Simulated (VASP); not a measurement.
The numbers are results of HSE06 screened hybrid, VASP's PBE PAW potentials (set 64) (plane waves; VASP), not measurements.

VASP ran on this input.

**INCAR**
```
! general
SYSTEM   = Ga36N37
PREC     = Normal
ENCUT    = 400   ! plane-wave cut-off (eV)
LREAL    = Auto   ! projection in real space or not
LASPH    = .TRUE.   ! aspherical one-centre terms
ISYM     = 0
NELECT   = 295.0

! electronic loop
EDIFF    = 1E-5
NELM     = 50
NELMIN   = 4
ALGO     = Normal   ! blocked Davidson
LMAXMIX  = 4   ! l cut-off of mixed one-centre charges

! smearing
ISMEAR   = 0
SIGMA    = 0.05   ! width (eV)

! functional
GGA      = PE
LHFCALC  = .TRUE.
AEXX     = 0.25
HFSCREEN = 0.2   ! 1/Angstrom
PRECFOCK = Fast

! spin
ISPIN    = 2
MAGMOM   = 73*0.0137
NUPDOWN  = 1

! ions
ISIF     = 0

! output
LWAVE    = .FALSE.
LCHARG   = .FALSE.
LORBIT   = 10
```

File KPOINTS:
```
Regular mesh
0
gamma
  1 1 1
```

### POSCAR
```
Ga36N37
1
    4.8683178927    -8.4321738171     0.0000000000
    4.8683178927     8.4321738171     0.0000000000
    0.0000000000     0.0000000000    10.5562839806
Ga N
36 37
Direct
  0.2217690050   0.1101721321   0.2475631073
  0.1113606142   0.2225410617   0.9980492859
  0.2257189441   0.1179073420   0.7463692598
  0.1175926262   0.2257550932   0.5028993829
  0.2217138639   0.4451532339   0.2474786577
  0.1113156537   0.5557372423   0.9973067203
  0.2255720128   0.4418886047   0.7463045335
  0.1109413641   0.5559331245   0.4991219559
  0.2212468439   0.7773483264   0.2500433355
  0.1113404684   0.8893658126   0.9973499191
  0.2227698512   0.7784123270   0.7482915681
  0.1109505360   0.8886092368   0.4992992333
  0.5551009310   0.1118049902   0.2517128333
  0.4446232470   0.2222003675   0.9980026156
  0.5619153494   0.1055424155   0.7547706981
  0.4413448135   0.2254421340   0.5028215400
  0.5563056457   0.4448364997   0.2474539008
  0.4447095638   0.5559552007   0.9979021350
  0.5486969909   0.4411036101   0.7462965088
  0.4412882078   0.5493862746   0.5028532570
  0.5551182568   0.7766069444   0.2516784155
  0.4434892985   0.8885017758   0.0034845327
  0.5617346770   0.7898669447   0.7546532695
  0.4453930776   0.8894471496   0.4994958180
  0.8904439132   0.1118990291   0.2517717487
  0.7785533540   0.2234969386   0.0035576562
  0.8775253926   0.1057476360   0.7547835479
  0.7774823825   0.2215844007   0.4994743899
  0.8894012449   0.4455920371   0.2499608604
  0.7774271566   0.5555259613   0.9973432269
  0.8887440222   0.4444261279   0.7482466878
  0.7781440972   0.5558716290   0.4992180600
  0.8894224608   0.7772326152   0.2500534825
  0.7786642479   0.8887279904   0.0034831437
  0.8887776928   0.7781500746   0.7483566312
  0.7775066614   0.8894334967   0.4995298733
  0.2193576406   0.1055387943   0.4333714119
  0.1111695381   0.2223432180   0.1862838467
  0.2226283447   0.1119609950   0.9360450747
  0.0897509626   0.2119232968   0.6948736550
  0.2194373695   0.4474754382   0.4332949955
  0.1104594356   0.5562827489   0.1853092744
  0.2226060603   0.4444398575   0.9360542113
  0.1119868611   0.5551361831   0.6875814983
  0.2221897255   0.7779135823   0.4380262755
  0.1105229539   0.8877595003   0.1853797110
  0.2231347028   0.7784651065   0.9369103130
  0.1120160806   0.8908853084   0.6876507090
  0.5548183972   0.1121044373   0.4387999670
  0.4445169002   0.2220387500   0.1862258036
  0.5572975756   0.1098738419   0.9426362087
  0.4554898425   0.2112912800   0.6948909235
  0.5612401254   0.4473846742   0.4332949103
  0.4444899963   0.5558387280   0.1861659869
  0.5547558444   0.4441185898   0.9360883262
  0.4553082371   0.5776420349   0.6947865062
  0.5548196684   0.7762167407   0.4387850036
  0.4439031268   0.8886327586   0.1907897776
  0.5573569216   0.7809967905   0.9425883569
  0.4445081966   0.8891040688   0.6879538292
  0.8906753805   0.1121281489   0.4387856825
  0.7782675537   0.2229503143   0.1907144847
  0.8863629861   0.1100159478   0.9426457570
  0.7782193114   0.2227577887   0.6878552926
  0.8890083177   0.4447902763   0.4379624330
  0.7787996506   0.5561518219   0.1853681103
  0.8885625427   0.4439203962   0.9368540099
  0.7758631492   0.5548607265   0.6876569652
  0.8889917263   0.7778058357   0.4380246990
  0.7782891842   0.8887308072   0.1907032610
  0.8886260304   0.7782963115   0.9369150084
  0.7781710516   0.8892912954   0.6878749626
  0.3336721396   0.3335458249   0.6173059659
```

POTCAR, in this order: Ga N (PBE.64 set). Program: vasp_gam. Read from the step before: WAVECAR.

What VASP printed:

### OSZICAR
```
       N       E                     dE             d eps       ncg     rms          rms(c)
DAV:   1    -0.522174256552E+03   -0.52217E+03   -0.22831E+01   774   0.124E+01    0.957E+00
DAV:   2    -0.522359974295E+03   -0.18572E+00   -0.82862E-01   876   0.160E+00    0.657E+00
DAV:   3    -0.522316012701E+03    0.43962E-01   -0.42813E-02   858   0.458E-01    0.382E+00
DAV:   4    -0.522295614159E+03    0.20399E-01   -0.16310E-02   858   0.233E-01    0.217E+00
DAV:   5    -0.522289405071E+03    0.62091E-02   -0.48014E-03   849   0.129E-01    0.120E+00
DAV:   6    -0.522287170869E+03    0.22342E-02   -0.96487E-04   858   0.723E-02    0.668E-01
DAV:   7    -0.522286401192E+03    0.76968E-03   -0.38083E-04   858   0.490E-02    0.370E-01
DAV:   8    -0.522286159683E+03    0.24151E-03   -0.13075E-04   858   0.276E-02    0.204E-01
DAV:   9    -0.522286082621E+03    0.77062E-04   -0.36440E-05   657   0.144E-02    0.113E-01
DAV:  10    -0.522286061395E+03    0.21226E-04   -0.16809E-05   507   0.967E-03    0.616E-02
DAV:  11    -0.522286057154E+03    0.42412E-05   -0.56627E-06   435   0.497E-03
   1 F= -.52228606E+03 E0= -.52228606E+03  d E =-.871160E-13  mag=     1.0000
```

**OUTCAR**
```
------------------------ aborting loop because EDIFF is reached ----------------------------------------
  volume of cell :      866.68
      direct lattice vectors                 reciprocal lattice vectors
     4.868317893 -8.432173817  0.000000000     0.102704879 -0.059296690  0.000000000
     4.868317893  8.432173817  0.000000000     0.102704879  0.059296690  0.000000000
     0.000000000  0.000000000 10.556283981     0.000000000  0.000000000  0.094730305
  FREE ENERGIE OF THE ION-ELECTRON SYSTEM (eV)
  ---------------------------------------------------
  free  energy   TOTEN  =      -522.2860571542 eV

  energy  without entropy=     -522.2860571542  energy(sigma->0) =     -522.28605715

  exchange ACFDT corr.  =         0.00000000  see jH, gK, PRB 81, 115126

 total charge

# of ion       s       p       d       tot
------------------------------------------
    1        1.025   1.412   0.390   2.827
    2        1.023   1.402   0.385   2.810
    3        0.993   1.335   0.381   2.708
    4        0.990   1.338   0.390   2.717
    5        1.025   1.412   0.390   2.827
    6        1.023   1.402   0.385   2.810
    7        0.993   1.336   0.381   2.709
    8        1.029   1.427   0.397   2.853
    9        1.024   1.405   0.386   2.815
   10        1.023   1.402   0.385   2.810
   11        1.021   1.395   0.382   2.799
   12        1.029   1.427   0.397   2.853
   13        1.024   1.402   0.384   2.810
   14        1.023   1.401   0.385   2.809
   15        1.061   1.509   0.428   2.998
   16        0.990   1.337   0.390   2.716
   17        1.025   1.411   0.390   2.826
   18        1.023   1.401   0.385   2.809
   19        0.992   1.334   0.381   2.707
   20        0.990   1.338   0.390   2.718
   21        1.024   1.402   0.384   2.809
   22        1.027   1.422   0.393   2.842
   23        1.061   1.508   0.428   2.997
   24        1.021   1.391   0.380   2.792
   25        1.024   1.402   0.384   2.810
   26        1.027   1.424   0.394   2.845
   27        1.061   1.508   0.428   2.996
   28        1.021   1.392   0.380   2.793
   29        1.025   1.405   0.386   2.816
   30        1.023   1.401   0.385   2.809
   31        1.021   1.396   0.383   2.799
   32        1.029   1.427   0.397   2.853
   33        1.024   1.405   0.386   2.816
   34        1.027   1.424   0.394   2.845
   35        1.021   1.395   0.382   2.798
   36        1.021   1.392   0.380   2.793
   37        1.240   2.454   0.000   3.694
   38        1.236   2.454   0.000   3.691
   39        1.237   2.452   0.000   3.689
   40        1.262   2.423   0.000   3.685
   41        1.240   2.455   0.000   3.695
   42        1.237   2.455   0.000   3.692
   43        1.237   2.451   0.000   3.689
   44        1.237   2.446   0.000   3.683
   45        1.236   2.457   0.000   3.693
   46        1.237   2.455   0.000   3.692
   47        1.237   2.455   0.000   3.691
   48        1.237   2.446   0.000   3.683
   49        1.238   2.447   0.000   3.685
   50        1.237   2.454   0.000   3.691
   51        1.237   2.461   0.000   3.698
   52        1.262   2.423   0.000   3.685
   53        1.240   2.454   0.000   3.694
   54        1.237   2.454   0.000   3.691
   55        1.237   2.451   0.000   3.689
   56        1.262   2.423   0.000   3.685
   57        1.238   2.447   0.000   3.684
   58        1.236   2.458   0.000   3.695
   59        1.237   2.461   0.000   3.698
   60        1.238   2.466   0.000   3.704
   61        1.238   2.447   0.000   3.684
   62        1.236   2.458   0.000   3.695
   63        1.237   2.462   0.000   3.698
   64        1.238   2.467   0.000   3.705
   65        1.236   2.457   0.000   3.693
   66        1.237   2.455   0.000   3.692
   67        1.237   2.454   0.000   3.691
   68        1.237   2.446   0.000   3.682
   69        1.236   2.457   0.000   3.694
   70        1.236   2.458   0.000   3.695
   71        1.237   2.455   0.000   3.691
   72        1.238   2.466   0.000   3.705
   73        1.362   2.231   0.000   3.593
--------------------------------------------------
tot         82.756 141.037  14.045 237.838

 magnetization (x)

# of ion       s       p       d       tot
------------------------------------------
    1       -0.008   0.003   0.001  -0.004
    2       -0.009   0.000   0.001  -0.008
    3       -0.017  -0.012   0.011  -0.018
    4       -0.017  -0.008   0.014  -0.011
    5       -0.008   0.003   0.001  -0.004
    6       -0.009   0.001   0.000  -0.008
    7       -0.017  -0.012   0.011  -0.019
    8       -0.007   0.001   0.001  -0.005
    9       -0.010   0.001   0.000  -0.009
   10       -0.009   0.001   0.000  -0.008
   11       -0.010   0.000   0.000  -0.009
   12       -0.007   0.001   0.001  -0.005
...
```
(Selected blocks of OUTCAR.)

The cell is charged, with a uniform compensating background. The supercell is sampled at Γ alone, which is coarse: total energies, pressure and levels can be off, energies of defects by several tenths of an eV.

The cell is a supercell with a defect, built from GaN (wurtzite): N_i, charge -2. The added N sits in the open channel, not in the split N–N pair that is the stable form of this interstitial. The charge is that of the whole cell: the small negative s moments on nearly all atoms show a spin-down electron spread over the crystal in a conduction-band-like state, so the defect itself doesn't bind both extra electrons. The total moment was held at 1 μB, and other moments may lie lower. The cell's shape comes from a PBE relaxation.
